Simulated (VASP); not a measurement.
# LaMg3 (Pm-3m) in VASP: single point with PBEsol

Aim: the single point of LaMg3 with PBEsol.

All numbers are computed with VASP 6.6.1; they aren't measurements. Logs are shortened: lines on timing, memory, paths and dates and some standing lists are left out, and cuts for length are marked.

**1. The cell of the first run**

The structure is cubic, space group Pm-3m (No. 221). Conventional cell: a = 4.795 Å, b = 4.795 Å, c = 4.795 Å, α = 90.00°, β = 90.00°, γ = 90.00°. La (site symmetry m-3m) has 12 Mg at 3.39 Å within 4.5 Å. Mg (site symmetry 4/mmm) has 4 La at 3.39 Å and 8 Mg at 3.39 Å within 4.5 Å.

**2. Single point, PBEsol**

Input file INCAR:

```
SYSTEM = LaMg3
ALGO = Normal ; EDIFF = 1E-6
ENCUT = 600 ; GGA = PS
GGA_COMPAT = .FALSE. ; ISIF = 2
ISMEAR = -1 ; LASPH = .TRUE.
LCHARG = .FALSE. ; LMAXMIX = 6
LREAL = .FALSE. ; LWAVE = .FALSE.
NBANDS = 16 ; NELM = 200
PREC = Accurate ; SIGMA = 0.05
```

Input file KPOINTS:

```
k-points
0
G
  4 4 4
  0 0 0
```

Input file POSCAR:

```
LaMg3
1.0
    4.7946362661      0.0000000000      0.0000000000
    0.0000000000      4.7946362661      0.0000000000
    0.0000000000      0.0000000000      4.7946362661
La Mg
1 3
Direct
    0.0000000000      0.0000000000      0.0000000000
    0.0000000000      0.5000000000      0.5000000000
    0.5000000000      0.0000000000      0.5000000000
    0.5000000000      0.5000000000      0.0000000000
```

Potentials or basis: VASP PAW PBE potentials, release 64 (La, Mg).

Run with:

```
cat potpaw_PBE.64/La/POTCAR potpaw_PBE.64/Mg/POTCAR > POTCAR
mpirun -np 1 vasp_std > vasp.out
```

OUTCAR:

```text
SYSTEM = LaMg3
   EDIFF = 1E-6
   ENCUT = 600
   GGA = PS
   ISIF = 2
   ISMEAR = -1
   LASPH = .TRUE.
   LREAL = .FALSE.
   NELM = 200
   PREC = Accurate

 ion  position               nearest neighbor table
   1  0.000  0.000  0.000-   2 3.39   3 3.39   4 3.39   2 3.39   3 3.39   2 3.39   4 3.39   2 3.39
                             3 3.39   4 3.39   3 3.39   4 3.39
   2  0.000  0.500  0.500-   1 3.39   3 3.39   4 3.39   1 3.39   4 3.39   1 3.39   3 3.39   1 3.39
                             3 3.39   4 3.39   4 3.39   3 3.39
   3  0.500  0.000  0.500-   1 3.39   2 3.39   4 3.39   1 3.39   4 3.39   2 3.39   4 3.39   4 3.39
                             1 3.39   2 3.39   1 3.39   2 3.39
   4  0.500  0.500  0.000-   1 3.39   2 3.39   3 3.39   2 3.39   3 3.39   1 3.39   3 3.39   3 3.39
                             1 3.39   2 3.39   2 3.39   1 3.39

  LATTYP: Found a simple cubic cell.
 ALAT       =     4.7946362661

  Lattice vectors:

 A1 = (   4.7946362661,   0.0000000000,   0.0000000000)
 A2 = (   0.0000000000,   4.7946362661,   0.0000000000)
 A3 = (   0.0000000000,   0.0000000000,   4.7946362661)

Analysis of symmetry for initial positions (statically):
=====================================================================
 Subroutine PRICEL returns:
 Original cell was already a primitive cell.

 Routine SETGRP: Setting up the symmetry group for a
 simple cubic supercell.

 Subroutine GETGRP returns: Found 48 space group operations
 (whereof 48 operations were pure point group operations)
 out of a pool of 48 trial point group operations.

The static configuration has the point symmetry O_h .

Analysis of symmetry for dynamics (positions and initial velocities):
=====================================================================
 Subroutine PRICEL returns:
 Original cell was already a primitive cell.

 Routine SETGRP: Setting up the symmetry group for a
 simple cubic supercell.

 Subroutine GETGRP returns: Found 48 space group operations
 (whereof 48 operations were pure point group operations)
 out of a pool of 48 trial point group operations.

The dynamic configuration has the point symmetry O_h .

 Subroutine INISYM returns: Found 48 space group operations
 (whereof 48 operations are pure point group operations),
 and found     1 'primitive' translations

----------------------------------------------------------------------------------------

                                     Primitive cell

[... 81 lines left out ...]
   EDIFFG = 0.1E-04   stopping-criterion for IOM
   NSW    =      0    number of steps for IOM
   IBRION =     -1    ionic relax: 0-MD 1-quasi-New 2-CG
   NFREE  =      0    steps in history (QN), initial steepest desc. (CG)
   ISIF   =      2    stress and relaxation
   ISYM   =      2    0-nonsym 1-usesym 2-fastsym
   POTIM  = 0.5000    time-step for ionic-motion
   TEBEG  =    0.0;   TEEND  =   0.0 temperature during run
   PSTRESS=    0.0 pullay stress
   NELECT =      17.0000    total number of electrons
   NUPDOWN=      -1.0000    fix difference up-down
   EMIN   =  10.00;   EMAX   =-10.00  energy-range for DOS
   EFERMI =   0.00;   METHOD = LEGACY
   ISMEAR =    -1;   SIGMA  =   0.05  broadening in eV -4-tet -1-fermi 0-gaus
   EFERMI_NEDOS =   21; number of points for ismear=-14 and -15
   IALGO  =     38    algorithm
   IMIX   =      4    mixing-type and parameters
     AMIX     =   0.40;   BMIX     =  1.00
     AMIX_MAG =   1.60;   BMIX_MAG =  1.00
  volume/ion in A,a.u.               =      27.56       185.95
  Fermi-wavevector in a.u.,A,eV,Ry     =   0.877948  1.659081 10.487272  0.770793
  Thomas-Fermi vector in A             =   1.997967
   LORBIT       =      0    0 simple, 1 ext, 2 COOP (PROOUT), +10 PAW based schemes
   GGA     = PS    functional components
   LHFCALC =     F    Hartree Fock is set to
   AEXX    =    0.0000 exact exchange contribution
   IVDW    =     0    specifies the selected vdW correction
   LEPSILON=     F    determine dielectric tensor
   LRPA    =     F    only Hartree local field effects (RPA)
 non-spin polarized calculation
  energy-cutoff  :      600.00
  volume of cell :      110.22
 maximum number of plane-waves:      3743
 NGX is ok and might be reduce to    40
   NGX = 19   NGY = 19   NGZ = 19

 number of electron      16.9999998 magnetization

 Free energy of the ion-electron system (eV)
  ---------------------------------------------------
  ext. energy  EPLUGINS =         0.00000000
  ---------------------------------------------------
  free energy    TOTEN  =       -10.60526196 eV

  energy without entropy =      -10.55950074  energy(sigma->0) =      -10.58238135

 E-fermi :   3.9129     XC(G=0):  -8.7917

 val. band max:        3.7121755490   @ k =   0.5000   0.2500   0.2500
 cond. band min:       3.9328260103   @ k =   0.5000   0.2500   0.0000
 fundamental gap:      0.2206504614
 Fermi energy:         3.9129064300

 k-point     1 :       0.0000    0.0000    0.0000
  band No.  band energies     occupation
      1     -28.7786      2.00000
      2     -12.4727      2.00000
      3     -12.4727      2.00000
      4     -12.4727      2.00000
      5      -1.6582      2.00000
      6       2.7300      2.00000
[... 167 lines left out ...]
      3     -12.5447      2.00000
      4     -12.5447      2.00000
      5       1.6260      2.00000
      6       1.6260      2.00000
[... 8 lines left out ...]
     15       5.9502      0.00000
     16       5.9502      0.00000

------------------------ aborting loop because EDIFF is reached ----------------------------------------

  FORCE on cell =-STRESS in cart. coord.  units (eV):
  Direction    XX          YY          ZZ          XY          YZ          ZX
  --------------------------------------------------------------------------------------
  -------------------------------------------------------------------------------------
  Total       -0.2631202     -0.2631202     -0.2631202      0.0000000     -0.0000000      0.0000000
  in kB       -3.8247040     -3.8247040     -3.8247040      0.0000000     -0.0000000      0.0000000
  external PRESSURE =      -3.8247040 kB  Pullay stress =       0.0000000 kB

 VOLUME and BASIS-vectors are now :
 -----------------------------------------------------------------------------
  energy-cutoff  :      600.00
  volume of cell :      110.22
      direct lattice vectors                 reciprocal lattice vectors
     4.794636266  0.000000000  0.000000000     0.208566395  0.000000000  0.000000000
     0.000000000  4.794636266  0.000000000     0.000000000  0.208566395  0.000000000
     0.000000000  0.000000000  4.794636266     0.000000000  0.000000000  0.208566395

 POSITION                                       TOTAL-FORCE (eV/Angst)
 -----------------------------------------------------------------------------------
      0.00000      0.00000      0.00000         0.000000      0.000000      0.000000
      0.00000      2.39732      2.39732         0.000000      0.000000      0.000000
      2.39732      0.00000      2.39732         0.000000      0.000000      0.000000
      2.39732      2.39732      0.00000         0.000000      0.000000      0.000000
 -----------------------------------------------------------------------------------
    total drift:                               -0.000000      0.000000      0.000000

  FREE ENERGIE OF THE ION-ELECTRON SYSTEM (eV)
  ---------------------------------------------------
  free  energy   TOTEN  =       -10.6052619579 eV

  energy  without entropy=      -10.5595007419  energy(sigma->0) =      -10.58238135
```

stdout:

```text
POSCAR found type information on POSCAR LaMg
 POSCAR found :  2 types and       4 ions
 scaLAPACK will be used
 -----------------------------------------------------------------------------
|                                                                             |
|                                                                             |
|     You enforced a specific xc type in the INCAR file but a different       |
|     I HOPE YOU KNOW WHAT YOU ARE DOING!                                     |
|                                                                             |
 -----------------------------------------------------------------------------

 LDA part: xc-table for (Slater+PW92), standard interpolation
 POSCAR, INCAR and KPOINTS ok, starting setup
 FFT: planning ... GRIDC
 FFT: planning ... GRID_SOFT
 FFT: planning ... GRID
 WAVECAR not read
 entering main loop
```

It used 42 s of CPU time on 1 thread of Intel Xeon 8481C, on a shared host.

Results:

* Free energy: -10.6053 eV
* Pressure: -0.4 GPa
* Band gap on the k mesh: zero (an odd number of electrons rules out a gap without spin polarisation)

Levels at points of the mesh, in eV from the Fermi level:
```tsv
k point	band 6	band 7	band 8	band 9	band 10	band 11
(0.00, 0.00, 0.00)	-1.18	-1.18	0.63	0.63	0.63	1.76
(0.50, 0.00, 0.00)	-3.72	-0.56	-0.23	-0.23	1.22	1.65
(0.50, 0.50, 0.00)	-1.92	-1.92	-1.81	0.39	0.39	1.58
(0.50, 0.50, 0.50)	-2.29	-2.29	-1.42	0.15	0.15	0.15
```

Caveat: the PAW data sets were made with another functional, which shifts forces and pressure a little; spin-orbit coupling is left out, which moves the levels of the heavy elements.

The gap in the log of VASP goes by the Fermi energy; the results here count the filled bands.